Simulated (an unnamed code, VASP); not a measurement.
# Al2PtSe5 (1T-PtSe2 under alpha-Al2Se3 ferroelectric layer, AB) in two plane-wave programs

One calculation is typed for both programs; each brings its own data sets. How far apart do they land? Of the first pair: The structure shown is the start of the unnamed-code relaxation below; VASP solves that cell, so the two are compared at the walk's first step.

Method: plane waves, with VASP 6.6.1 beside it; PBE with D3(BJ), in the unnamed code.

### Step 1. Set-up

The cell holds 8 atoms: 5 Se, 1 Pt and 2 Al. Its edges and angles: a = 3.770 Å, b = 3.770 Å, c = 54.980 Å, α = 90.0°, β = 90.0°, γ = 120.0°. Vacuum lies along c.

### Step 2. The unnamed code: relaxation, PBE with D3(BJ)

The unnamed code runs on its default PAW (the set named soft_2) files.

The two programs are compared at the cell with which this relaxation starts, whose forces are those of its first step.

Input file input.yaml:

```yaml
crystal:
  lattice:
    - [3.77, 0.0, 0.0]
    - [-1.885, 3.2649157723, 0.0]
    - [0.0, 0.0, 54.9798362535]
  atoms:
    - { symbol: Se, position: [0.6666666667, 0.3333333333, 0.391052456] }
    - { symbol: Pt, position: [0.0, 0.0, 0.4116756331] }
    - { symbol: Se, position: [0.3333333333, 0.6666666667, 0.4322988101] }
    - { symbol: Se, position: [0.3333333333, 0.6666666667, 0.4886831178] }
    - { symbol: Al, position: [0.6666666667, 0.3333333333, 0.5117822567] }
    - { symbol: Se, position: [0.6666666667, 0.3333333333, 0.5556165087] }
    - { symbol: Al, position: [0.0, 0.0, 0.586211936] }
    - { symbol: Se, position: [0.3333333333, 0.6666666667, 0.608947544] }
  periodic: [true, true, false]
kpoints:
  mp_grid: { grid: [12, 12, 1] }
hamiltonian:
  xc: pbe
  dispersion: d3bj
scf:
  occupations: { method: fermi_dirac, width: 0.05 }
  convergence: { dr2_threshold: 1.0e-09 }
relax:
  f_tol: 0.004
  max_steps: 90
  cell: {}
output:
  write_potential: true
  write_density: true
  volumetric_format: npy
```

On the command line:

```console
$ dft run input.yaml --threads 4 --pin off --max-ram 6144MiB --backend cpu --events-out ev --progress --plain --runs-dir out
```

Numbers of over 12 decimals in the logs are rounded to 6 here.

What it wrote:

```text
Warning: relax.cell: scf.convergence.dr2_threshold = 1e-9 eV is looser than the 1.65592659599e-10 eV advised for a relaxation that steers and ends on the stress (1e-10 eV for each atom of the cell: 8, times the square of relax.cell.stress_2d_tol = 0.05 N/m over 22.0 Å (the atoms' height at the walk's start and 5 Å past either face), 2.275e-2 GPa, over a crystal's default 0.05). What an SCF threshold leaves in a stress goes as its square root, and in the free energy as the threshold itself, and one threshold admits the most on a small cell: [figures from the program's tests cut] Set scf.convergence.dr2_threshold to 1.65592659599e-10 eV or tighter. [rest of the remark cut]
Engine: dft, x86_64-unknown-linux-gnu
Pseudopotentials: kind: paw
Pseudopotential: Se, paw, valence charge 16, recommended cutoff 420 eV (normal), Se.paw
Pseudopotential: Pt, paw, valence charge 18, recommended cutoff 420 eV (normal), Pt.paw
Pseudopotential: Al, paw, valence charge 3, recommended cutoff 420 eV (normal), Al.paw
Functional definition: PBE
  parameter kappa = 0.804
  parameter beta = 0.066725
  exchange = pbe_x(kappa = kappa, mu = beta*pi^2/3)
  correlation = pbe_c(beta = beta)
Crystal: 8 atoms, lattice volume = 676.732 Å³
Basis set: ecut = 420 eV, 13275 PW (Γ), exchange–correlation on 54×54×750 points (8 copies of the dense FFT grid, shifted against one another)
Bands: 63, of which v1, the nominal top of the filled ones, is band 52 counted from 1 (51 counted from 0)
Symmetry: 6 space group operations
Space group: P3m1 (ITA 156), of the structure as read, at distance tolerance 8.8e-5 Å
k-points: 19 of 144 (time reversal used)
Non-local potential: Se, projectors of the file, l = 0: 2, l = 1: 2, l = 2: 3, l = 3: 1
Non-local potential: Pt, projectors of the file, l = 0: 3, l = 1: 2, l = 2: 2, l = 3: 1
Non-local potential: Al, projectors of the file, l = 0: 2, l = 1: 2, l = 2: 1
PAW form: soft (Blöchl's): semilocal exchange-correlation on the pseudo side does not see the compensation charge
PAW one-centre angular grid: Se, 590 points (default); XC on 64 Gauss nodes
PAW one-centre angular grid: Pt, 590 points (default); XC on 64 Gauss nodes
PAW one-centre angular grid: Al, 110 points (default); XC on 64 Gauss nodes
Initial density: superposition of atomic densities (neutral atoms: chi_scale 0, normalization atom), corrected by the library's trained network
Initial wavefunctions: pseudopotential atomic-orbital guess
Functional: x = pbe(κ = 0.804, μ = 0.219515), c = pbe(β = 0.066725)
SCF iter   1: F=—  HF=-40950.549214 eV  |F-HF|=—  |Δ(HF+E_count)|=         —  Δρ=1.74e-3  dr2=4.95e-1  ethr=1.77e-3  ⟨swp⟩=14.6  Hψ=7000  notcnv=0  defer=20
preconditioner: auto → Resta (q_TF=auto, 1.997 Å⁻¹)  ε∞=2.0  [insulator: Δε(μ)=0.983 eV  Ē_g=9.566 eV  σ=0.050 eV  W_gap=1.00  n_scr=88 (ndim 8)  ℏωp=9.7 eV  f_vac=0.718  D(μ)=0.00/eV (n_scr^D=0)  ε∞_Penn≈2.0  vacuum switching on, ρ_ref=6.6e-3 e/Å³]
SCF iter   2: F=—  HF=-40950.834245 eV  |F-HF|=—  |Δ(HF+E_count)|=   2.85e-1  Δρ=8.37e-3  dr2=3.05e1  ethr=4.76e-4  ⟨swp⟩=4.6  Hψ=2262  notcnv=0  defer=79  recentre
preconditioner: auto → LDOS  [metal: Δε(μ)=0.003 eV  Ē_g=9.556 eV  σ=0.050 eV  W_gap=0.01  n_scr=88 (ndim 8)  ℏωp=9.7 eV  f_vac=0.718  D(μ)=4.75/eV (n_scr^D=18)  β→1.0]
SCF iter   3: F=—  HF=-40950.520831 eV  |F-HF|=—  |Δ(HF+E_count)|=   3.13e-1  Δρ=1.34e-3  dr2=3.52e-1  ethr=4.76e-4  ⟨swp⟩=4.2  Hψ=2131  notcnv=0  defer=70
SCF iter   4: F=—  HF=-40950.497801 eV  |F-HF|=—  |Δ(HF+E_count)|=   2.30e-2  Δρ=8.53e-4  dr2=1.35e-1  ethr=3.38e-4  ⟨swp⟩=2.4  Hψ=1914  notcnv=0  defer=90
SCF iter   5: F=—  HF=-40950.490045 eV  |F-HF|=—  |Δ(HF+E_count)|=   7.76e-3  Δρ=4.43e-4  dr2=5.07e-2  ethr=1.30e-4  ⟨swp⟩=3.0  Hψ=1642  notcnv=0  defer=91
SCF iter   6: F=—  HF=-40950.487280 eV  |F-HF|=—  |Δ(HF+E_count)|=   2.77e-3  Δρ=3.27e-4  dr2=3.27e-2  ethr=4.87e-5  ⟨swp⟩=2.1  Hψ=1587  notcnv=0  defer=95
SCF iter   7: F=—  HF=-40950.485941 eV  |F-HF|=—  |Δ(HF+E_count)|=   1.34e-3  Δρ=2.62e-4  dr2=1.79e-2  ethr=3.15e-5  ⟨swp⟩=2.0  Hψ=1745  notcnv=0  defer=100
SCF iter   8: F=—  HF=-40950.485083 eV  |F-HF|=—  |Δ(HF+E_count)|=   8.58e-4  Δρ=1.83e-4  dr2=1.14e-2  ethr=1.72e-5  ⟨swp⟩=1.9  Hψ=1356  notcnv=0  defer=100
SCF iter   9: F=—  HF=-40950.483915 eV  |F-HF|=—  |Δ(HF+E_count)|=   1.17e-3  Δρ=8.05e-5  dr2=1.60e-3  ethr=1.10e-5  ⟨swp⟩=2.1  Hψ=1499  notcnv=0  defer=100
[...]
SCF 10 converged in 7 iterations: F = -40951.083614 eV  dr2 = 9.56e-11
relax step  10: F+E_penalty+E_count = -40951.08361384 eV  Δ(F+E_penalty+E_count) = +6.270e-4 eV  max|allowed force component| = 8.245e-4 eV/Å  Δτ_max = 0.0000 Å  P = -0.001 N/m  Ω = 660.954 Å³  fix = [c, alpha, beta]  reactions: c -0.000 N/m  stress off target by 1.11e-3 N/m on what of the cell is left free  SCF on the basis re-selected at this cell (its energy is not comparable with the rows above)  (7 SCF iters)
basis re-selected at this cell: Δ(F+E_penalty+E_count) = +6.270e-4 eV, ΔP = -0.004 N/m vs the last step (what re-selecting the basis moved, of the pressure what is left beyond the Pulay correction that the steps carried, after the strain that the cell walked since its last selection, with what the two solves' SCF thresholds leave and, on support functions, any second-order correction that the steps lacked; it is no measure of the basis error at this ecutwfc). The dense FFT grid was sized anew with the basis: this SCF ran on 25×25×375 points, the steps before it on 27×27×375, so part of this shift can come from that change (see relax.cell in the input reference). [rest of the remark cut]
WARN: The input density's exchange-correlation potential varies sharply where the density is thin. Do not read a vacuum level from v_tot or v_xc, or from such a field of the output density. On a cell that repeats whose density bears no net charge and no dipole along the vacuum's axis use v_es (v_loc + v_h of the components); under efield.dipole_correction with no amplitude use v_es + v_field, which holds any external [...]
SCF converged after 7 iterations
Free energy (F): -40951.083614 eV
Harris-Foulkes:  -40951.083614 eV  (|F-HF|=6.40e-10)
Internal energy: -40951.082998 eV  (E = F + TS)
E sigma→0 (E₀):  -40951.083306 eV
Entropy (-TS):   -0.000615 eV (-0.077 meV/atom)
Fermi energy:    -5.324968 eV
--- Per-component energies (eV) ---
  E_band       = -3729.996994
  E_kinetic    = 1278.565044
  E_local      = -710240.784371  (includes V_loc(G=0)·N_el)
  E_nonlocal   = -2759.740172
  E_hartree    = 354023.257599
  E_xc         = -863.762406
  E_vxc        = -853.586089  (∫ρ·V_xc dr)
  E_paw        = -19944.865408  (= ΣΔE_a)
  E_vpaw       = 799.033646  (= ΣTr[D̂ρ^β])
  E_aug_tail   = -0.002765  (compensation charges beyond the density's cutoff)
  E_ewald      = 337558.689371
  E_disp       = -2.439891  (pairwise vdW)
  E_smearing   = -0.000615  (= −TS)
  E_closure    = 0.000000  (closes the sum)
  Σ components = -40951.083614   (vs F -40951.083614, Δ=0.00e0)
--- Forces (eV/Å), atoms counted from 1 ---
  atom   1  Se     0.00000000     0.00000000    -0.00082384
  atom   2  Pt     0.00000000    -0.00000000    -0.00069553
  atom   3  Se     0.00000000    -0.00000000    -0.00029708
  atom   4  Se     0.00000000    -0.00000000     0.00011380
  atom   5  Al     0.00000000     0.00000000     0.00027494
  atom   6  Se     0.00000000    -0.00000000     0.00019107
  atom   7  Al     0.00000000    -0.00000000     0.00042592
  atom   8  Se     0.00000000     0.00000000     0.00081620
  max |Σ_I F_I| component: 5.49e-6 eV/Å
--- 2D stress c σ (N/m, compression-positive) ---
       -0.001111       0.000000      -0.000000
        0.000000      -0.001111      -0.000000
       -0.000000      -0.000000      -0.000000
  P = ½ c Tr σ = -0.0011 N/m
--- Band table (eV; the first three rows and the last of 19) ---
  k-point 0: bands = [... 48 lower, -6.0633, -6.0633, -5.6179, -5.6179, -3.6578, -3.5387, -3.5387, -2.4195, ... 7 higher]
  k-point 1: bands = [... 48 lower, -6.4225, -6.2601, -5.9704, -5.5761, -4.0331, -3.6516, -3.2288, -2.0602, ... 7 higher]
  k-point 2: bands = [... 48 lower, -6.5862, -6.5577, -6.4140, -5.6066, -4.8500, -3.8554, -2.7916, -2.0867, ... 7 higher]
  k-point 18: bands = [... 48 lower, -7.6369, -7.4693, -7.4088, -6.0631, -4.7287, -4.6899, -3.5432, -2.4284, ... 7 higher]
  the weakly bound empty levels are not read free of the cell's end (no_gap_told)
--- Relaxed structure (9 steps of the walk, 7 accepted, 1 SCFs on fresh bases) ---
  F+E_penalty+E_count = -40951.08361384 eV   max|allowed force component| = 8.245e-4 eV/Å   (the final SCF, on the basis selected at the relaxed cell)
  cell:  # Å, volume = 660.9539 Å³
    - [3.725792, 0, 0]
    - [-1.862896, 3.226630, 0]
    - [0, 0, 54.9798362535]
  atoms:
    - { symbol: Se, position: [0.666667, 0.333333, 0.381491] }
    - { symbol: Pt, position: [-1.1758730862223736e-17, 0, 0.405386] }
    - { symbol: Se, position: [0.333333, 0.666667, 0.429229] }
    - { symbol: Se, position: [0.333333, 0.666667, 0.496153] }
    - { symbol: Al, position: [0.666667, 0.333333, 0.517056] }
    - { symbol: Se, position: [0.666667, 0.333333, 0.559088] }
    - { symbol: Al, position: [2.7490789185444182e-18, 0, 0.587682] }
    - { symbol: Se, position: [0.333333, 0.666667, 0.610183] }
```

Elapsed: 9.2 min, on 4 threads of Intel Xeon at 2.50GHz (Skylake/Cascade Lake), shared host; peak memory 1.7 GiB.

[end of part 1 of 2]

[Lines on the potential files, build, host, timing and source positions are cut from VASP's logs without a mark.]

[Logs are printed without paths, hosts, clocks, repeated set-up lines and the standing remarks that a program may print on its own settings, such as how far it seeks lower states.]

[Hosts, paths, dates, database ids (printed as entryN), source tags and the programs' standing remarks are cut or masked in the printed files.]

[VASP runs that did not converge can be left out without a line of their own.]
